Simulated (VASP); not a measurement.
# WSeS in VASP: single point with PBEsol+D4

Aim: the single point of WSeS with PBEsol+D4.

Program: VASP 6.6.1. These are calculated values, not measurements. Logs are shortened: lines on timing, memory, paths and dates and some standing lists are left out, and cuts for length are marked.

### Step 1. The slab as given

The cell holds a slab with vacuum, 3 atoms: a = 3.196 Å, b = 3.196 Å, c = 21.400 Å, α = 90.00°, β = 90.00°, γ = 120.00°.

The cell was built by a generator and needn't be a form met in nature.

### Step 2. Single point, PBEsol+D4

File INCAR:

```
SYSTEM = WSeS
ALGO     = Fast           ! electronic algorithm
DIPOL    = 0.5 0.5 0.424
EDIFF    = 1E-6           ! SCF threshold, eV
ENCUT    = 520            ! plane-wave cutoff, eV
GGA      = PS             ! functional
IDIPOL   = 3            
ISIF     = 2              ! what is computed and relaxed
ISMEAR   = 0              ! smearing method
IVDW     = 13             ! dispersion correction
LASPH    = .TRUE.         ! aspherical terms in the spheres
LCHARG   = .FALSE.        ! write CHGCAR
LDIPOL   = .TRUE.       
LREAL    = .FALSE.        ! projectors in reciprocal space
LWAVE    = .FALSE.        ! write WAVECAR
NBANDS   = 20             ! bands
NELM     = 100            ! most SCF steps
PREC     = Accurate       ! precision mode
SIGMA    = 0.04           ! smearing width, eV
```

File KPOINTS:

```
k-points
0
G
  12 12 1
  0 0 0
```

File POSCAR:

```
WSeS
1.0
    3.1955473549      0.0000000000      0.0000000000
   -1.5977736775      2.7674251884      0.0000000000
    0.0000000000      0.0000000000     21.4000000000
S W Se
1 1 1
Direct
    0.6666666667      0.3333333333      0.3491766458
    0.3333333333      0.6666666667      0.4209472456
    0.6666666667      0.3333333333      0.5008059784
```

Potentials or basis: VASP PAW PBE potentials, release 64 (S, W_sv, Se).

The run is started by

```bash
cat potpaw_PBE.64/S/POTCAR potpaw_PBE.64/W_sv/POTCAR potpaw_PBE.64/Se/POTCAR > POTCAR
mpirun -np 1 vasp_std > vasp.out
```

OUTCAR:

```text
SYSTEM = WSeS
   EDIFF = 1E-6
   ENCUT = 520
   GGA = PS
   ISIF = 2
   ISMEAR = 0
   IVDW = 13
   LASPH = .TRUE.
   LREAL = .FALSE.
   NELM = 100
   PREC = Accurate

 ion  position               nearest neighbor table
   1  0.667  0.333  0.349-   2 2.40   2 2.40   2 2.40
   2  0.333  0.667  0.421-   1 2.40   1 2.40   1 2.40   3 2.51   3 2.51   3 2.51
   3  0.667  0.333  0.501-   2 2.51   2 2.51   2 2.51

  LATTYP: Found a hexagonal cell.
 ALAT       =     3.1955473549
 C/A-ratio  =     6.6968182985

  Lattice vectors:

 A1 = (   3.1955473549,   0.0000000000,   0.0000000000)
 A2 = (  -1.5977736775,   2.7674251884,   0.0000000000)
 A3 = (   0.0000000000,   0.0000000000,  21.4000000000)

Analysis of symmetry for initial positions (statically):
=====================================================================
 Subroutine PRICEL returns:
 Original cell was already a primitive cell.

 Routine SETGRP: Setting up the symmetry group for a
 hexagonal supercell.

 Subroutine GETGRP returns: Found  6 space group operations
 (whereof  6 operations were pure point group operations)
 out of a pool of 24 trial point group operations.

The static configuration has the point symmetry C_3v.

Analysis of symmetry for dynamics (positions and initial velocities):
=====================================================================
 Subroutine PRICEL returns:
 Original cell was already a primitive cell.

 Routine SETGRP: Setting up the symmetry group for a
 hexagonal supercell.

 Subroutine GETGRP returns: Found  6 space group operations
 (whereof  6 operations were pure point group operations)
 out of a pool of 24 trial point group operations.

The dynamic configuration has the point symmetry C_3v.

 Subroutine INISYM returns: Found  6 space group operations
 (whereof  6 operations are pure point group operations),
 and found     1 'primitive' translations

----------------------------------------------------------------------------------------

                                     Primitive cell

  volume of cell :     189.2496

  direct lattice vectors                    reciprocal lattice vectors
     3.195547355  0.000000000  0.000000000     0.312935435  0.180673357  0.000000000
    -1.597773677  2.767425188  0.000000000     0.000000000  0.361346715  0.000000000
     0.000000000  0.000000000 21.400000000     0.000000000  0.000000000  0.046728972

  length of vectors
     3.195547355  3.195547355 21.400000000     0.361346715  0.361346715  0.046728972

  position of ions in fractional coordinates (direct lattice)
     0.666666667  0.333333333  0.349176646
     0.333333333  0.666666667  0.420947246
     0.666666667  0.333333333  0.500805978

  ion indices of the primitive-cell ions
   primitive index   ion index
                 1           1
                 2           2
                 3           3

----------------------------------------------------------------------------------------

 KPOINTS: k-points

Automatic generation of k-mesh.
 Grid dimensions read from file:
 generate k-points for:   12   12    1

 Generating k-lattice:

  Cartesian coordinates                     Fractional coordinates (reciprocal lattice)
     0.026077953  0.015056113  0.000000000     0.083333333  0.000000000  0.000000000
     0.000000000  0.030112226  0.000000000     0.000000000  0.083333333  0.000000000
     0.000000000  0.000000000  0.046728972     0.000000000  0.000000000  1.000000000

  Length of vectors
     0.030112226  0.030112226  0.046728972

  Shift w.r.t. Gamma in fractional coordinates (k-lattice)
     0.000000000  0.000000000  0.000000000

 Subroutine IBZKPT returns following result:
 ===========================================

 Found     19 irreducible k-points:

 Following reciprocal coordinates:
            Coordinates               Weight
  0.000000  0.000000  0.000000      1.000000
  0.083333 -0.000000  0.000000      6.000000
  0.166667  0.000000  0.000000      6.000000
  0.250000  0.000000  0.000000      6.000000
  0.333333  0.000000  0.000000      6.000000
  0.416667  0.000000  0.000000      6.000000
[... 11 lines left out ...]
  0.333333  0.250000  0.000000     12.000000
  0.333333  0.333333  0.000000      2.000000
   k-points           NKPTS =     19   k-points in BZ     NKDIM =     19   number of bands    NBANDS=     20
   number of dos      NEDOS =    301   number of ions     NIONS =      3
   total plane-waves  NPLWV =  92160
   dimension x,y,z NGX =    24 NGY =   24 NGZ =  160
   dimension x,y,z NGXF=    48 NGYF=   48 NGZF=  320
   ions per type =               1   1   1
   NGX,Y,Z   is equivalent  to a cutoff of  12.49, 12.49, 12.43 a.u.
   NGXF,Y,Z  is equivalent  to a cutoff of  24.97, 24.97, 24.86 a.u.
 SYSTEM =  WSeS
   PREC   = accura    normal or accurate (medium, high low for compatibility)
   ISTART =      0    job   : 0-new  1-cont  2-samecut
   ICHARG =      2    charge: 1-file 2-atom 10-const
   ISPIN  =      1    spin polarized calculation?
   LNONCOLLINEAR =      F non collinear calculations
   LSORBIT =      F    spin-orbit coupling
   LASPH  =      T    aspherical Exc in radial PAW
   ENCUT  =  520.0 eV  38.22 Ry    6.18 a.u.   5.94  5.94 39.79*2*pi/ulx,y,z
   NELM   =    100;   NELMIN=  2; NELMDL= -5     # of ELM steps
   EDIFF  = 0.1E-05   stopping-criterion for ELM
   LREAL  =      F    real-space projection
   EDIFFG = 0.1E-04   stopping-criterion for IOM
   NSW    =      0    number of steps for IOM
   IBRION =     -1    ionic relax: 0-MD 1-quasi-New 2-CG
   NFREE  =      0    steps in history (QN), initial steepest desc. (CG)
   ISIF   =      2    stress and relaxation
   ISYM   =      2    0-nonsym 1-usesym 2-fastsym
   POTIM  = 0.5000    time-step for ionic-motion
   TEBEG  =    0.0;   TEEND  =   0.0 temperature during run
   PSTRESS=    0.0 pullay stress
   NELECT =      26.0000    total number of electrons
   NUPDOWN=      -1.0000    fix difference up-down
   EMIN   =  10.00;   EMAX   =-10.00  energy-range for DOS
   EFERMI =   0.00;   METHOD = LEGACY
   ISMEAR =     0;   SIGMA  =   0.04  broadening in eV -4-tet -1-fermi 0-gaus
   EFERMI_NEDOS =   21; number of points for ismear=-14 and -15
   IALGO  =     68    algorithm
   IMIX   =      4    mixing-type and parameters
     AMIX     =   0.40;   BMIX     =  1.00
     AMIX_MAG =   1.60;   BMIX_MAG =  1.00
  volume/ion in A,a.u.               =      63.08       425.71
  Fermi-wavevector in a.u.,A,eV,Ry     =   0.844736  1.596319  9.708829  0.713579
  Thomas-Fermi vector in A             =   1.959812
   LORBIT       =      0    0 simple, 1 ext, 2 COOP (PROOUT), +10 PAW based schemes
   GGA     = PS    functional components
   LHFCALC =     F    Hartree Fock is set to
   AEXX    =    0.0000 exact exchange contribution
   IVDW    =    13    specifies the selected vdW correction
   LEPSILON=     F    determine dielectric tensor
   LRPA    =     F    only Hartree local field effects (RPA)
 non-spin polarized calculation
 RMM-DIIS sequential band-by-band and
 Gauss-broadening in eV      SIGMA  =   0.04
  energy-cutoff  :      520.00
  volume of cell :      189.25
 maximum number of plane-waves:      5136
 NGX is ok and might be reduce to    24
   NGX = 11   NGY = 11   NGZ = 79

 number of electron      26.0000003 magnetization

 dipolmoment           0.000000      0.000000     -0.033306 electrons x Angstroem

 Free energy of the ion-electron system (eV)
  ---------------------------------------------------
  ext. energy  EPLUGINS =         0.00000000
  ---------------------------------------------------
  free energy    TOTEN  =       -24.21198452 eV

  energy without entropy =      -24.21198452  energy(sigma->0) =      -24.21198452

 E-fermi :  -1.6176     XC(G=0):  -3.7564

 val. band max:       -1.9272759016   @ k =   0.3333   0.3333   0.0000
 cond. band min:      -0.1132289475   @ k =   0.1667   0.1667   0.0000
 fundamental gap:      1.8140469541
 Fermi energy:        -1.6175889486

 k-point     1 :       0.0000    0.0000    0.0000
  band No.  band energies     occupation
      1     -75.8048      2.00000
      2     -40.0890      2.00000
      3     -39.9015      2.00000
      4     -39.9015      2.00000
      5     -16.8906      2.00000
      6     -15.3143      2.00000
[... 12 lines left out ...]
     19       3.3856      0.00000
     20       3.5468      0.00000

 k-point     2 :       0.0833   -0.0000    0.0000
  band No.  band energies     occupation
      1     -75.8037      2.00000
      2     -40.0849      2.00000
      3     -39.9236      2.00000
      4     -39.9066      2.00000
      5     -16.7747      2.00000
      6     -15.2618      2.00000
[... 12 lines left out ...]
     19       3.6481      0.00000
     20       3.7587      0.00000

 k-point     3 :       0.1667    0.0000    0.0000
  band No.  band energies     occupation
      1     -75.8008      2.00000
      2     -40.0737      2.00000
      3     -39.9834      2.00000
      4     -39.9206      2.00000
      5     -16.4426      2.00000
      6     -15.1124      2.00000
[... 12 lines left out ...]
     19       4.0635      0.00000
     20       4.2762      0.00000

 k-point     4 :       0.2500    0.0000    0.0000
  band No.  band energies     occupation
      1     -75.7968      2.00000
      2     -40.0642      2.00000
      3     -40.0583      2.00000
      4     -39.9396      2.00000
      5     -15.9426      2.00000
      6     -14.8917      2.00000
[... 314 lines left out ...]
 k-point    18 :       0.3333    0.2500    0.0000
  band No.  band energies     occupation
      1     -75.7874      2.00000
      2     -40.1669      2.00000
      3     -40.0705      2.00000
      4     -40.0221      2.00000
      5     -14.4301      2.00000
      6     -14.2178      2.00000
[... 12 lines left out ...]
     19       5.6309      0.00000
     20       6.9698      0.00000

 k-point    19 :       0.3333    0.3333    0.0000
  band No.  band energies     occupation
      1     -75.7869      2.00000
      2     -40.1415      2.00000
      3     -40.1094      2.00000
      4     -40.0200      2.00000
      5     -14.3336      2.00000
      6     -14.1625      2.00000
[... 12 lines left out ...]
     19       5.0063      0.00000
     20       7.2483      0.00000

------------------------ aborting loop because EDIFF is reached ----------------------------------------

 vacuum level on the upper side and lower side of the slab       (xc-potential included)        -0.543         0.131

  DFT-D4 for vdW energy calculation

  Edisp (eV):   -0.55387

  FORCE on cell =-STRESS in cart. coord.  units (eV):
  Direction    XX          YY          ZZ          XY          YZ          ZX
  --------------------------------------------------------------------------------------
  -------------------------------------------------------------------------------------
  Total      -0.10000    -0.10000     0.08554     0.00000     0.00000     0.00000
  in kB      -0.84662    -0.84662     0.72418     0.00000     0.00000     0.00000
  external pressure =       -0.32 kB  Pullay stress =        0.00 kB

 VOLUME and BASIS-vectors are now :
 -----------------------------------------------------------------------------
  energy-cutoff  :      520.00
  volume of cell :      189.25
      direct lattice vectors                 reciprocal lattice vectors
     3.195547355  0.000000000  0.000000000     0.312935435  0.180673357  0.000000000
    -1.597773677  2.767425188  0.000000000     0.000000000  0.361346715  0.000000000
     0.000000000  0.000000000 21.400000000     0.000000000  0.000000000  0.046728972

 POSITION                                       TOTAL-FORCE (eV/Angst)
 -----------------------------------------------------------------------------------
      1.59777      0.92248      7.47238        -0.000000      0.000000     -0.011772
     -0.00000      1.84495      9.00827         0.000000     -0.000000     -0.036131
      1.59777      0.92248     10.71725         0.000000     -0.000000      0.047904
 -----------------------------------------------------------------------------------
    total drift:                                0.000000      0.000000     -0.000183

  FREE ENERGIE OF THE ION-ELECTRON SYSTEM (eV)
  ---------------------------------------------------
  free  energy   TOTEN  =       -24.7658533298 eV

  energy  without entropy=      -24.7658533298  energy(sigma->0) =      -24.76585333

 vacuum level on the upper side and lower side of the slab         2.980         3.660
```

Wall time 52 s (1 thread of Intel Xeon Platinum 8559C (Emerald Rapids), shared host); peak memory 0.32 GiB.

What came out:

```
Free energy                : -24.7659 eV
Largest force              : 0.048 eV/Å
Band gap on the k mesh     : 1.81 eV, indirect (least direct gap 1.88 eV)
Dispersion energy per atom : -0.185 eV
```

Forces in eV/Å, atoms in the order of the input:
```
S    0.000  0.000 -0.012
W    0.000  0.000 -0.036
Se   0.000  0.000  0.048
```

Caveat: the PAW data sets were made with another functional, which shifts forces and pressure a little; spin-orbit coupling is left out, which moves the levels of the heavy elements.
